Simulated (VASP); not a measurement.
All values below come from vdW-DF-cx, VASP's PBE PAW potentials (set 64) (plane waves; VASP).

A VASP calculation is set up with these files.

INCAR:
```
LWAVE = F
ENCUT = 520
ISMEAR = 0
NELM = 100   ! most electronic steps
PREC = Accurate
LCHARG = F
LASPH = T   ! aspherical one-centre terms
LMAXMIX = 4   ! l cut-off of mixed one-centre charges
SIGMA = 0.05   ! width (eV)
EDIFF = 1E-7   ! SCF stop (eV)
LORBIT = 11   ! lm-projected
ICHARG = 11   ! fixed density
SYSTEM = Sb
AGGAC = 0.0
GGA = CX
LREAL = F
ALGO = Normal
LUSE_VDW = T
```

**POSCAR**
```
Sb
1
    3.9159424573    -2.1718438084    -0.0239555960
    3.9159424573     2.1718438084    -0.0239555960
    2.7332480327     0.0000000000     3.5470323320
Sb
2
Direct
  0.2356047373   0.2356047373   0.2356047373
  0.7643952627   0.7643952627   0.7643952627
```

File KPOINTS:
```
k-points along high-symmetry lines
12
Line-mode
Reciprocal
  0.000000   0.000000   0.000000 ! GAMMA
 -0.500000  -0.500000  -0.500000 ! T

 -0.500000  -0.500000  -0.500000 ! T
 -0.239794  -0.760206  -0.500000 ! H_2

  0.239793  -0.500000  -0.239793 ! H_0
 -0.000000  -0.500000  -0.000000 ! L

 -0.000000  -0.500000  -0.000000 ! L
  0.000000   0.000000   0.000000 ! GAMMA

  0.000000   0.000000   0.000000 ! GAMMA
  0.369897  -0.369897   0.000000 ! S_0

 -0.000000  -0.630103  -0.369897 ! S_2
  0.000000  -0.500000  -0.500000 ! F

  0.000000  -0.500000  -0.500000 ! F
  0.000000   0.000000   0.000000 ! GAMMA
```

POTCAR, in this order: Sb (PBE.64 set). Program: vasp_std. Read from the step before: CHGCAR.

Output

### OUTCAR
```
 ion  position               nearest neighbor table
   1  0.236  0.236  0.236-   2 2.94   2 2.94   2 2.94   2 3.32   2 3.32   2 3.32
   2  0.764  0.764  0.764-   1 2.94   1 2.94   1 2.94   1 3.32   1 3.32   1 3.32
  LATTYP: Found a trigonal (rhomboedric) cell.
 ALAT       =     4.4779554182
 COS(alpha) =     0.5295345247
 Subroutine PRICEL returns:
 Original cell was already a primitive cell.
 Subroutine GETGRP returns: Found 12 space group operations
The static configuration has the point symmetry D_3d.
The dynamic configuration has the point symmetry D_3d.
 Subroutine INISYM returns: Found 12 space group operations
   k-points           NKPTS =     84   k-points in BZ     NKDIM =     84   number of bands    NBANDS=      9
   number of dos      NEDOS =    301   number of ions     NIONS =      2
   total plane-waves  NPLWV =  46656
   dimension x,y,z NGX =    36 NGY =   36 NGZ =   36
   dimension x,y,z NGXF=    72 NGYF=   72 NGZF=   72
   ions per type =               2
   PREC   = accura    normal or accurate (medium, high low for compatibility)
   ISTART =      0    job   : 0-new  1-cont  2-samecut
   ICHARG =     11    charge: 1-file 2-atom 10-const
   ISPIN  =      1    spin polarized calculation?
   LNONCOLLINEAR =      F non collinear calculations
   LSORBIT =      F    spin-orbit coupling
   INIWAV =      1    electr: 0-lowe 1-rand  2-diag
...
```

OSZICAR:
```
       N       E                     dE             d eps       ncg     rms          rms(c)
DAV:   1     0.456394223608E+02    0.45639E+02   -0.36166E+03  1512   0.857E+02
DAV:   2    -0.822094649385E+00   -0.46462E+02   -0.45217E+02  2247   0.123E+02
DAV:   3    -0.258910403011E+01   -0.17670E+01   -0.16796E+01  1815   0.286E+01
DAV:   4    -0.260893197553E+01   -0.19828E-01   -0.19778E-01  1946   0.326E+00
DAV:   5    -0.260907324048E+01   -0.14126E-03   -0.14125E-03  1800   0.283E-01
DAV:   6    -0.260907488318E+01   -0.16427E-05   -0.16427E-05  1907   0.269E-02
DAV:   7    -0.260907491513E+01   -0.31945E-07   -0.32194E-07  1936   0.310E-03
   1 F= -.26090749E+01 E0= -.26086706E+01  d E =-.808648E-03
```

File OUTCAR:
```
 val. band max:        6.8380193657   @ k =  -0.4763  -0.5237  -0.5000

 cond. band min:       6.9077587084   @ k =   0.0000  -0.5000   0.0000



 k-point     1 :       0.0000    0.0000    0.0000
  band No.  band energies     occupation
      1      -5.5291      2.00000
      2       2.2709      2.00000
      3       5.1590      2.00000
      4       5.3102      2.00000
      5       5.3102      2.00000
      6       9.3714      0.00000
      7       9.8575      0.00000
      8       9.8575      0.00000
      9      12.0900      0.00000

 k-point     2 :      -0.0455   -0.0455   -0.0455
  band No.  band energies     occupation
      1      -5.5095      2.00000
      2       2.1496      2.00000
      3       5.2425      2.00000
      4       5.3144      2.00000
      5       5.3144      2.00000
      6       9.3468      0.00000
      7       9.7787      0.00000
      8       9.7787      0.00000
      9      12.1232      0.00000

 k-point     3 :      -0.0909   -0.0909   -0.0909
  band No.  band energies     occupation
      1      -5.4506      2.00000
      2       1.8288      2.00000
      3       5.3277      2.00000
      4       5.3277      2.00000
      5       5.4493      2.00000
      6       9.2759      0.00000
      7       9.5630      0.00000
      8       9.5630      0.00000
      9      11.9992      0.00000

 k-point     4 :      -0.1364   -0.1364   -0.1364
  band No.  band energies     occupation
      1      -5.3531      2.00000
      2       1.3868      2.00000
      3       5.3511      2.00000
      4       5.3511      2.00000
      5       5.7007      2.00000
      6       9.1644      0.00000
      7       9.2563      0.00000
      8       9.2563      0.00000
      9      11.8785      0.00000

 k-point     5 :      -0.1818   -0.1818   -0.1818
  band No.  band energies     occupation
      1      -5.2181      2.00000
      2       0.8837      2.00000
      3       5.3864      2.00000
      4       5.3864      2.00000
...
```

The density is held fixed in this step, so its total energy and stress have no physical meaning. Unless said otherwise, spin-orbit coupling is left out, though it shifts the bands of the heavy elements here.

The compound is Sb in the a7 structure. It was relaxed first. The printed band edges are the extremes along this k-path only, without spin-orbit coupling. The small gap between them doesn't make antimony a semiconductor: the real material is a semimetal.
